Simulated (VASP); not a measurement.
Input:

```cif
data_CHf
_chemical_formula_sum 'Hf1 C1'
_space_group_name_H-M_alt 'P 1'
_space_group_IT_number 1
_cell_length_a 3.28613
_cell_length_b 3.28613
_cell_length_c 3.28613
_cell_angle_alpha 60.000
_cell_angle_beta 60.000
_cell_angle_gamma 60.000
loop_
_space_group_symop_operation_xyz
  'x, y, z'
loop_
_atom_site_label
_atom_site_type_symbol
_atom_site_fract_x
_atom_site_fract_y
_atom_site_fract_z
_atom_site_occupancy
Hf1 Hf 0.00000 0.00000 0.00000 1
C1 C 0.50000 0.50000 0.50000 1
```

These are PBE GGA, VASP's PBE PAW potentials (set 64) (plane waves; VASP 6.6.1) values and carry that method's errors. Settings: 600 eV cut-off, 12×12×12 Γ-centred mesh, first-order Methfessel-Paxton smearing of 0.10 eV, potentials Hf_pv C.

Each relaxation starts from this cell; other phases were not tried.

**Question.** The cell is relaxed at 20 GPa. What happens?

**Answer.** The volume per atom goes from 12.55 to 11.67 Å³ (-7.0 %), and the conventional cubic cell (not the primitive one given above) has a = b = c = 4.536 Å, α = β = γ = 90.00°, space group Fm-3m.

**Question.** The cell is relaxed at 30 GPa. What happens?

**Answer.** The volume per atom goes from 12.55 to 11.33 Å³ (-9.7 %), and the conventional cubic cell has a = b = c = 4.4917 Å, α = β = γ = 90.00°, space group Fm-3m.

Failed runs are left out, and for metals the shear rows, which the mesh's noise covers.

The compound is HfC in the rock salt structure.
